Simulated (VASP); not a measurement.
Calculation: RPBE GGA, VASP's PBE PAW potentials (set 64) (plane waves; VASP).

VASP ran on this input.

**KPOINTS**
```
Automatic mesh
0
Gamma
6 6 6
0 0 0
```

### POSCAR
```
TlBr
1
    4.2430012660     0.0000000000     0.0000000000
    0.0000000000     4.2430012660     0.0000000000
    0.0000000000     0.0000000000     4.2430012660
Tl Br
1 1
Direct
  0.0000000000   0.0000000000   0.0000000000
  0.5000000000   0.5000000000   0.5000000000
```

### INCAR
```
ALGO = Normal
EDIFF = 1E-7
ENCUT = 520
GGA = RP
ISIF = 2
ISMEAR = 0
LASPH = .True.
LCHARG = .False.
LMAXMIX = 4
LREAL = .False.
LWAVE = .False.
NELM = 100
PREC = Accurate
SIGMA = 0.05
SYSTEM = TlBr
```

POTCAR, in this order: Tl_d Br (PBE.64 set). Program: vasp_std.

Unless said otherwise, spin-orbit coupling is left out, though it shifts the bands of the heavy elements here.

### Question
What does the run give for the energy per atom (σ→0), band gap (on the k-mesh)?

### Answer

The energy per atom (σ→0) comes out as -2.515 eV/atom and the band gap (on the k-mesh) is 2.44 eV.

File OSZICAR:
```
...
DAV:   9    -0.502974566902E+01    0.37246E-04   -0.42424E-03   620   0.337E-01    0.128E-01
DAV:  10    -0.503035792751E+01   -0.61226E-03   -0.13578E-03   566   0.206E-01    0.413E-02
DAV:  11    -0.503036199080E+01   -0.40633E-05   -0.10052E-04   638   0.710E-02    0.105E-02
DAV:  12    -0.503036726928E+01   -0.52785E-05   -0.98501E-06   572   0.220E-02    0.344E-03
DAV:  13    -0.503036834289E+01   -0.10736E-05   -0.16154E-06   602   0.878E-03    0.166E-03
DAV:  14    -0.503036850603E+01   -0.16314E-06   -0.86175E-08   570   0.218E-03    0.530E-04
DAV:  15    -0.503036850688E+01   -0.84583E-09   -0.21604E-08   280   0.963E-04
   1 F= -.50303685E+01 E0= -.50303685E+01  d E =-.357025E-14
```

The compound is TlBr in the CsCl type structure. This cell is one point of a volume scan, at 1.03 of the reference volume.
